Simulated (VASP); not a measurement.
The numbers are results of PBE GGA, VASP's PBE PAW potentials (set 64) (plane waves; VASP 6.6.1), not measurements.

Input for VASP

INCAR:
```
# general
SYSTEM  = ZnCu2SnS4
PREC    = Accurate
ENCUT   = 300   # plane-wave cut-off (eV)
LREAL   = .FALSE.   # projection in real space or not
LASPH   = .TRUE.

# electronic loop
EDIFF   = 1E-6
NELM    = 100   # most electronic steps
ALGO    = Normal
LMAXMIX = 4   # l cut-off of mixed one-centre charges

# smearing
ISMEAR  = -1
SIGMA   = 0.05   # width (eV)

# functional
GGA     = PE

# ions
ISIF    = 2

# output
LWAVE   = .FALSE.
LCHARG  = .FALSE.
```

File KPOINTS:
```
Automatic
0
Gamma
 5 5 5
```

**POSCAR**
```
ZnCu2SnS4
6.6269760
 -0.4082020216   0.4082020216   0.8165428696
  0.4082020216  -0.4082020216   0.8165428696
  0.4082020216   0.4082020216  -0.8165428696
Zn Cu Sn S
1 2 1 4
Cartesian
  0.0000000000   0.4082020216   0.4082714348
  0.0000000000   0.0000000000   0.0000000000
  0.4082020216   0.0000000000   0.4082714348
  0.0000000000   0.0000000000   0.8165428696
  0.1977738794   0.1921243635   0.2106517295
  0.1921243635   0.6186301637  -0.2106517295
  0.2104281421   0.2160776581   1.0271945991
  0.2160776581  -0.2104281421   0.6058911401
```

POTCAR, in this order: Zn Cu Sn_d S (PBE.64 set). Program: vasp_std.

What VASP printed:

OSZICAR:
```
       N       E                     dE             d eps       ncg     rms          rms(c)
DAV:   1     0.595354445068E+03    0.59535E+03   -0.23537E+04  1814   0.146E+03
DAV:   2     0.578397505715E+02   -0.53751E+03   -0.52385E+03  1825   0.406E+02
DAV:   3    -0.294570936351E+02   -0.87297E+02   -0.85870E+02  2363   0.173E+02
DAV:   4    -0.348087595952E+02   -0.53517E+01   -0.52929E+01  2364   0.454E+01
DAV:   5    -0.350595828660E+02   -0.25082E+00   -0.25040E+00  2652   0.993E+00    0.179E+01
DAV:   6    -0.346771803778E+02    0.38240E+00   -0.41508E+01  2793   0.980E+01    0.131E+01
DAV:   7    -0.323683727619E+02    0.23088E+01   -0.11578E+01  2428   0.831E+01    0.842E+00
DAV:   8    -0.327023329770E+02   -0.33396E+00   -0.49901E+00  2780   0.240E+01    0.436E+00
DAV:   9    -0.325440012570E+02    0.15833E+00   -0.17971E+00  2508   0.224E+01    0.941E-01
DAV:  10    -0.325342291998E+02    0.97721E-02   -0.13979E-01  2620   0.683E+00    0.251E-01
DAV:  11    -0.325358624397E+02   -0.16332E-02   -0.17453E-02  2924   0.175E+00    0.212E-01
DAV:  12    -0.325361574028E+02   -0.29496E-03   -0.23707E-03  2868   0.118E+00    0.769E-02
DAV:  13    -0.325362790845E+02   -0.12168E-03   -0.63140E-04  2644   0.326E-01    0.538E-02
DAV:  14    -0.325362482701E+02    0.30814E-04   -0.27718E-04  2852   0.316E-01    0.251E-02
DAV:  15    -0.325362579958E+02   -0.97257E-05   -0.64974E-05  2660   0.998E-02    0.982E-03
DAV:  16    -0.325362602964E+02   -0.23007E-05   -0.84921E-06  2388   0.360E-02    0.383E-03
DAV:  17    -0.325362608240E+02   -0.52759E-06   -0.16673E-06  1300   0.165E-02
   1 F= -.32536261E+02 E0= -.32535764E+02  d E =-.992920E-03
```

File OUTCAR:
```
------------------------ aborting loop because EDIFF is reached ----------------------------------------
  FORCE on cell =-STRESS in cart. coord.  units (eV):
  Direction    XX          YY          ZZ          XY          YZ          ZX
  --------------------------------------------------------------------------------------
  Total        1.8620954      1.8620954      1.8333741      0.0000001      0.0000000      0.0000000
  in kB       18.8354947     18.8354947     18.5449725      0.0000007      0.0000000      0.0000000
  external PRESSURE =      18.7386540 kB  Pullay stress =       0.0000000 kB
  volume of cell :      158.39
      direct lattice vectors                 reciprocal lattice vectors
    -2.705145000  2.705145000  5.411210000     0.000000000  0.184832976  0.092400775
     2.705145000 -2.705145000  5.411210000     0.184832976  0.000000000  0.092400775
     2.705145000  2.705145000 -5.411210000     0.184832976  0.184832976  0.000000000
 POSITION                                       TOTAL-FORCE (eV/Angst)
 -----------------------------------------------------------------------------------
      0.00000      2.70514      2.70560        -0.000000     -0.000000     -0.000000
      0.00000      0.00000      0.00000        -0.000000     -0.000000     -0.000000
      2.70514      0.00000      2.70560        -0.000000     -0.000000      0.000000
      0.00000      0.00000      5.41121        -0.000000     -0.000000      0.000000
      1.31064      1.27320      1.39598        -0.057703     -0.094112      0.071392
      1.27320      4.09965     -1.39598        -0.094112      0.057703     -0.071392
      1.39450      1.43194      6.80719         0.057703      0.094112      0.071392
      1.43194     -1.39450      4.01523         0.094112     -0.057703     -0.071392
 -----------------------------------------------------------------------------------
    total drift:                               -0.000070     -0.000069     -0.000061
  FREE ENERGIE OF THE ION-ELECTRON SYSTEM (eV)
  ---------------------------------------------------
  free  energy   TOTEN  =       -32.5362608240 eV

  energy  without entropy=      -32.5352679035  energy(sigma->0) =      -32.53576436
```
(Selected blocks of OUTCAR.)

At this cut-off the stress carries a Pulay error, which pulls relaxed volumes low.

The structure comes from a computed database's ZnCu2SnS4 entry, with the kesterite structure (space group I-4). The cell was not relaxed at this level.
